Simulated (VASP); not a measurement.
# TcS2 (R-3m) in VASP: notebook

The runs below take TcS2 through single point, with LDA+U.

All numbers are computed with VASP 6.6.1; they aren't measurements. Logs are shortened: lines on timing, memory, paths and dates and some standing lists are left out, and cuts for length are marked.

## 1. The structure

Symmetry: R-3m, No. 166, trigonal system. The conventional cell has a = 3.666 Å, b = 3.666 Å, c = 16.625 Å, α = 90.00°, β = 90.00°, γ = 120.00°. Around Tc (site symmetry -3m) lie 6 S at 2.51 Å. Around S (site symmetry 3m) lie 3 Tc at 2.51 Å.

The cell was built by a generator and needn't be a form met in nature.

## 2. Single point, LDA+U, non-collinear spin, random start

INCAR

```
SYSTEM = TcS2
PREC = Accurate ; ENCUT = 520
EDIFF = 1E-6 ; ISMEAR = 0
SIGMA = 0.05 ; LREAL = .False.
LASPH = .True. ; NELM = 100
ALGO = Normal ; ISIF = 2
LWAVE = .False. ; LCHARG = .False.
LNONCOLLINEAR = .True. ; MAGMOM = 0.161 -0.041 -0.036 0 0 0 0 0 0
LORBIT = 11 ; LMAXMIX = 4
LDAU = .True. ; LDAUTYPE = 2
LDAUL = 2 -1 ; LDAUU = 7 0
LDAUJ = 0 0 ; LDAUPRINT = 1
NBANDS = 38
```

KPOINTS

```
Automatic mesh
0
Gamma
  6 6 6
  0 0 0
```

POSCAR

```
TcS2
1.0
    1.8329162900      1.0582347200      5.5415962700
   -1.8329162900      1.0582347200      5.5415962700
    0.0000000000     -2.1164694300      5.5415962700
Tc S
1 2
Direct
    0.0000000000      0.0000000000      0.0000000000
    0.2520000000      0.2520000000      0.2520000000
    0.7480000000      0.7480000000      0.7480000000
```

Potentials or basis: VASP PAW LDA potentials, release 64 (Tc_pv, S).

Launch:

```
$ cat potpaw_LDA.64/Tc_pv/POTCAR potpaw_LDA.64/S/POTCAR > POTCAR
$ mpirun -np 1 vasp_ncl > vasp.out
```

OUTCAR:

```text
SYSTEM = TcS2
   PREC = Accurate
   ENCUT = 520
   EDIFF = 1E-6
   ISMEAR = 0
   LREAL = .False.
   LASPH = .True.
   NELM = 100
   ISIF = 2
   LNONCOLLINEAR = .True.
   LORBIT = 11

 ion  position               nearest neighbor table
   1  0.000  0.000  0.000-   3 2.51   3 2.51   2 2.51   2 2.51   3 2.51   2 2.51
   2  0.252  0.252  0.252-   1 2.51   1 2.51   1 2.51
   3  0.748  0.748  0.748-   1 2.51   1 2.51   1 2.51

  LATTYP: Found a trigonal (rhomboedric) cell.
 ALAT       =     5.9320091089
 COS(alpha) =     0.8090535268

  Lattice vectors:

 A1 = (   1.8329162900,   1.0582347200,   5.5415962700)
 A2 = (  -1.8329162900,   1.0582347200,   5.5415962700)
 A3 = (   0.0000000000,  -2.1164694300,   5.5415962700)

Analysis of symmetry for initial positions (statically):
=====================================================================
 Subroutine PRICEL returns:
 Original cell was already a primitive cell.

 Routine SETGRP: Setting up the symmetry group for a
 trigonal (rhombohedral) supercell.

 Subroutine GETGRP returns: Found 12 space group operations
 (whereof 12 operations were pure point group operations)
 out of a pool of 12 trial point group operations.

The static configuration has the point symmetry D_3d.

Analysis of symmetry for dynamics (positions and initial velocities):
=====================================================================
 Subroutine PRICEL returns:
 Original cell was already a primitive cell.

 Routine SETGRP: Setting up the symmetry group for a
 trigonal (rhombohedral) supercell.

 Subroutine GETGRP returns: Found 12 space group operations
 (whereof 12 operations were pure point group operations)
 out of a pool of 12 trial point group operations.

The dynamic configuration has the point symmetry D_3d.

Analysis of structural, dynamic, and magnetic symmetry:
=====================================================================
 Subroutine PRICEL returns:
 Original cell was already a primitive cell.

 Routine SETGRP: Setting up the symmetry group for a
 trigonal (rhombohedral) supercell.

 Subroutine GETGRP returns: Found  2 space group operations
 (whereof  2 operations were pure point group operations)
 out of a pool of 12 trial point group operations.

The overall configuration has the point symmetry S_2 .

 Subroutine INISYM returns: Found  2 space group operations
 (whereof  2 operations are pure point group operations),
 and found     1 'primitive' translations

----------------------------------------------------------------------------------------

                                     Primitive cell

  volume of cell :      64.4927

  direct lattice vectors                    reciprocal lattice vectors
     1.832916290  1.058234720  5.541596270     0.272789326  0.157494991  0.060151140
    -1.832916290  1.058234720  5.541596270    -0.272789326  0.157494991  0.060151140
     0.000000000 -2.116469430  5.541596270     0.000000000 -0.314989981  0.060151140

  length of vectors
     5.932009109  5.932009109  5.932009109     0.320681849  0.320681849  0.320681848

  position of ions in fractional coordinates (direct lattice)
     0.000000000  0.000000000  0.000000000
     0.252000000  0.252000000  0.252000000
     0.748000000  0.748000000  0.748000000

  ion indices of the primitive-cell ions
   primitive index   ion index
                 1           1
                 2           2
[... 102 lines left out ...]
   GGA     = CA    functional components
   LHFCALC =     F    Hartree Fock is set to
   AEXX    =    0.0000 exact exchange contribution
   IVDW    =     0    specifies the selected vdW correction
   LEPSILON=     F    determine dielectric tensor
   LRPA    =     F    only Hartree local field effects (RPA)
 Gauss-broadening in eV      SIGMA  =   0.05
  energy-cutoff  :      520.00
  volume of cell :       64.49
 maximum number of plane-waves:      3502
 NGX is ok and might be reduce to    48
   NGX = 23   NGY = 23   NGZ = 23

atom =   1  type =  1  l = 2

 onsite density matrix

spin component  1

  0.4172  0.0000 -0.0000  0.0155 -0.0000     -0.0000  0.0000  0.0000 -0.0000  0.0000
  0.0000  0.4159 -0.0000 -0.0000  0.0155     -0.0000  0.0000 -0.0000 -0.0000  0.0000
 -0.0000 -0.0000  0.4003  0.0000 -0.0000     -0.0000  0.0000  0.0000 -0.0000 -0.0000
  0.0155 -0.0000  0.0000  0.4159  0.0000      0.0000  0.0000  0.0000 -0.0000  0.0000
 -0.0000  0.0155 -0.0000  0.0000  0.4172     -0.0000 -0.0000  0.0000 -0.0000 -0.0000
[... 19 lines left out ...]
  0.5548 -0.0000  0.0000 -0.0433  0.0000      0.0000  0.0000  0.0000 -0.0000  0.0000
 -0.0000  0.5228 -0.0000  0.0000 -0.0433     -0.0000  0.0000 -0.0000 -0.0000 -0.0000
  0.0000 -0.0000  0.5843 -0.0000 -0.0000     -0.0000  0.0000 -0.0000 -0.0000 -0.0000
 -0.0433  0.0000 -0.0000  0.5228 -0.0000      0.0000  0.0000  0.0000  0.0000  0.0000
  0.0000 -0.0433 -0.0000 -0.0000  0.5548     -0.0000  0.0000  0.0000 -0.0000  0.0000

 occupancies and eigenvectors

  o =  0.0576  v = -0.0000  0.0000 -0.0517  0.0000 -0.0000  0.0000 -0.0000 -0.1141 -0.0000  0.0000      0.0000 -0.0000  0.7766 -0.0000  0.0000 -0.0000  0.0000 -0.6174  0.0000 -0.0000
  o =  0.0608  v = -0.5968 -0.0130 -0.0000  0.4780  0.0163  0.4665  0.0281  0.0000 -0.3737 -0.0350      0.0000 -0.0899 -0.0000 -0.0000  0.1123 -0.1187  0.0677  0.0000  0.0951 -0.0845
  o =  0.0608  v = -0.1134  0.0685  0.0000  0.0909 -0.0856  0.0887 -0.1477 -0.0000 -0.0710  0.1844      0.0000  0.4731  0.0000 -0.0000 -0.5907 -0.0226 -0.3562 -0.0000  0.0181  0.4447
  o =  0.3169  v = -0.1953 -0.0090 -0.0000 -0.2439 -0.0072  0.1527 -0.1037  0.0000  0.1906 -0.0830      0.0000  0.5564 -0.0000  0.0000  0.4456 -0.0389 -0.4367  0.0000 -0.0485 -0.3497
  o =  0.3169  v =  0.4456 -0.0039  0.0000  0.5564 -0.0031 -0.3484 -0.0454 -0.0000 -0.4350 -0.0364      0.0000  0.2438  0.0000 -0.0000  0.1953  0.0887 -0.1914  0.0000  0.1107 -0.1533
  o =  0.6073  v = -0.3029 -0.0061  0.0000 -0.4039 -0.0045 -0.3639  0.0840  0.0000 -0.4853  0.0630      0.0000  0.2985  0.0000  0.0000  0.2238  0.0926  0.3605  0.0000  0.1235  0.2703
  o =  0.6073  v =  0.2239 -0.0082 -0.0000  0.2986 -0.0061  0.2690  0.1136 -0.0000  0.3587  0.0852      0.0000  0.4039  0.0000 -0.0000  0.3028 -0.0684  0.4877  0.0000 -0.0913  0.3657
  o =  0.9256  v = -0.2710  0.3122  0.0000  0.2032 -0.4164 -0.3256  0.3921  0.0000  0.2441 -0.5229      0.0000  0.0556 -0.0000 -0.0000 -0.0741  0.0829 -0.0287 -0.0000 -0.0621  0.0383
  o =  0.9256  v =  0.4229  0.2001  0.0000 -0.3171 -0.2668  0.5081  0.2513  0.0000 -0.3810 -0.3351      0.0000  0.0356  0.0000  0.0000 -0.0475 -0.1293 -0.0184  0.0000  0.0970  0.0245
  o =  0.9270  v = -0.0000 -0.0000  0.5575  0.0000  0.0000 -0.0000 -0.0000  0.7581  0.0000  0.0000      0.0000 -0.0000  0.2887  0.0000  0.0000  0.0000 -0.0000  0.1764 -0.0000  0.0000

 number of electron      24.9999999 magnetization       2.8414642     -0.7231001     -0.6349873

 Free energy of the ion-electron system (eV)
  ---------------------------------------------------
  ext. energy  EPLUGINS =         0.00000000
  ---------------------------------------------------
  free energy    TOTEN  =       -15.54784593 eV

  energy without entropy =      -15.54784593  energy(sigma->0) =      -15.54784593

 E-fermi :   5.1564     XC(G=0): -10.1809

 val. band max:        4.9013198316   @ k =   0.0000   0.0000   0.0000
 cond. band min:       5.6628395093   @ k =  -0.3333   0.1667  -0.0000
 fundamental gap:      0.7615196778
 Fermi energy:         5.1564006489

 k-point     1 :       0.0000    0.0000    0.0000
  band No.  band energies     occupation
      1     -35.9149      1.00000
      2     -35.8752      1.00000
      3     -35.8752      1.00000
      4     -33.8302      1.00000
      5     -33.8302      1.00000
      6     -33.8281      1.00000
[... 949 lines left out ...]
     36      12.7025      0.00000
     37      12.9224      0.00000

 [... further k-points ...]

 [bands above 37 left out]

------------------------ aborting loop because EDIFF is reached ----------------------------------------

  FORCE on cell =-STRESS in cart. coord.  units (eV):
  Direction    XX          YY          ZZ          XY          YZ          ZX
  --------------------------------------------------------------------------------------
  -------------------------------------------------------------------------------------
  Total       -3.2477228     -3.2477230     -1.5512055      0.0000000     -0.0000001     -0.0000000
  in kB      -80.6823927    -80.6823984    -38.5362238      0.0000000     -0.0000015     -0.0000002
  external PRESSURE =     -66.6336716 kB  Pullay stress =       0.0000000 kB

 VOLUME and BASIS-vectors are now :
 -----------------------------------------------------------------------------
  energy-cutoff  :      520.00
  volume of cell :       64.49
      direct lattice vectors                 reciprocal lattice vectors
     1.832916290  1.058234720  5.541596270     0.272789326  0.157494991  0.060151140
    -1.832916290  1.058234720  5.541596270    -0.272789326  0.157494991  0.060151140
     0.000000000 -2.116469430  5.541596270     0.000000000 -0.314989981  0.060151140

 POSITION                                       TOTAL-FORCE (eV/Angst)
 -----------------------------------------------------------------------------------
      0.00000      0.00000      0.00000         0.000000      0.000000      0.000000
      0.00000      0.00000      4.18945         0.000000     -0.000000      0.593523
      0.00000      0.00000     12.43534        -0.000000      0.000000     -0.593523
 -----------------------------------------------------------------------------------
    total drift:                               -0.000000     -0.000000     -0.000000

  FREE ENERGIE OF THE ION-ELECTRON SYSTEM (eV)
  ---------------------------------------------------
  free  energy   TOTEN  =       -15.5478459305 eV

  energy  without entropy=      -15.5478459305  energy(sigma->0) =      -15.54784593

 total charge

# of ion       s       p       d       tot
------------------------------------------
    1        0.359   6.410   4.765  11.534
    2        1.353   2.321   0.000   3.674
    3        1.353   2.321   0.000   3.674
--------------------------------------------------
tot          3.065  11.052   4.765  18.883

 magnetization (x)

# of ion       s       p       d       tot
------------------------------------------
    1        0.042   0.046   2.995   3.083
    2        0.001  -0.113   0.000  -0.112
    3        0.001  -0.113   0.000  -0.112
--------------------------------------------------
tot          0.044  -0.180   2.995   2.860

 magnetization (y)

# of ion       s       p       d       tot
------------------------------------------
    1       -0.011  -0.012  -0.762  -0.785
    2       -0.000   0.029   0.000   0.028
    3       -0.000   0.029   0.000   0.028
--------------------------------------------------
tot         -0.011   0.046  -0.762  -0.728

 magnetization (z)

# of ion       s       p       d       tot
------------------------------------------
    1       -0.009  -0.010  -0.669  -0.689
    2       -0.000   0.025   0.000   0.025
    3       -0.000   0.025   0.000   0.025
--------------------------------------------------
tot         -0.010   0.040  -0.669  -0.639
```

Wall time 34 min (1 thread of Intel Xeon 6975P-C (Granite Rapids), shared host); peak memory 0.8 GiB.

Results:

| Quantity | Value |
| --- | --- |
| Free energy | -15.5478 eV |
| Pressure | -6.7 GPa |
| Largest force | 0.594 eV/Å |
| Band gap on the k mesh | 0.76 eV, indirect (least direct gap 1.24 eV) |
| Net moment | 3.00 μB per cell |
| Valence electrons inside the program's atomic spheres | Tc 11.53; S 3.67 |

Forces in eV/Å, atoms in the order of the input:
```
Tc   0.000  0.000  0.000
S    0.000  0.000  0.594
S    0.000  0.000 -0.594
```

Stress tensor (GPa, compression positive):
```
-8.07  0.00  0.00
 0.00 -8.07  0.00
 0.00  0.00 -3.85
```

Moments on the atoms (μB; x, y, z):
```
Tc   3.08 -0.79 -0.69
S   -0.11  0.03  0.03
S   -0.11  0.03  0.03
```

A k mesh can miss the band edges. The state reached can hang on the start; a lower one may exist.

(Part 1 of 3 ends here.)
